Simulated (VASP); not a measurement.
Li3C2: single point with PBE

The system is Li3C2.

```
CELL_PARAMETERS angstrom
4.03987 -1.28348 0.07076
4.03987 1.28348 0.07076
-2.08518 0.00000 5.95476
ATOMIC_POSITIONS crystal
Li 0.18240 0.18240 0.18087
Li 0.81760 0.81760 0.81913
Li 0.50000 0.50000 0.50000
C 0.76383 0.76383 0.45785
C 0.23617 0.23617 0.54215
```

The cell was built by a generator and needn't be a form met in nature.

| Item | Value |
| --- | --- |
| Program | VASP 6.6.1 |
| Task | single point |
| Functional | PBE |
| Potentials or basis | VASP PAW PBE potentials, release 64 (Li_sv, C) |
| Cutoff | 520 eV |
| k mesh | 16 × 16 × 6 |
| Occupations | gaussian, width 0.1 eV |
| Spin | no spin polarisation |
| Dipole correction | no |
| Further INCAR settings | ALGO = Fast; EDIFF = 1e-07; NBANDS = 16 |

| Item | Value |
| --- | --- |
| Largest force | 0.027 eV/Å |
| Band gap on the k mesh | none (metal or under the smearing width) |

Forces in eV/Å, atoms in the order of the input:
```
Li  -0.001  0.000 -0.009
Li   0.001  0.000  0.009
Li   0.000  0.000  0.000
C    0.020  0.000 -0.018
C   -0.020  0.000  0.018
```

Levels at points of the mesh, in eV from the Fermi level:
```csv
k point,band 7,band 8,band 9,band 10,band 11,band 12
"(0.00, 0.00, 0.00)",-5.96,-2.67,0.88,2.81,3.33,3.88
"(0.50, 0.00, 0.00)",-3.39,-2.46,-1.57,3.09,3.77,5.14
"(0.50, 0.50, 0.00)",-5.98,-1.69,-0.22,2.01,2.45,5.12
"(0.00, 0.00, 0.50)",-5.96,-1.76,-0.77,3.49,3.97,4.46
"(0.50, 0.00, 0.50)",-3.33,-2.52,-1.52,3.04,3.93,5.66
"(0.50, 0.50, 0.50)",-5.98,-1.48,-0.14,0.48,4.81,4.86
```

Wall time 7.5 min on 1 thread of Intel(R) Xeon(R) 6975P-C (Granite Rapids) (shared host), peak memory 0.45 GiB.
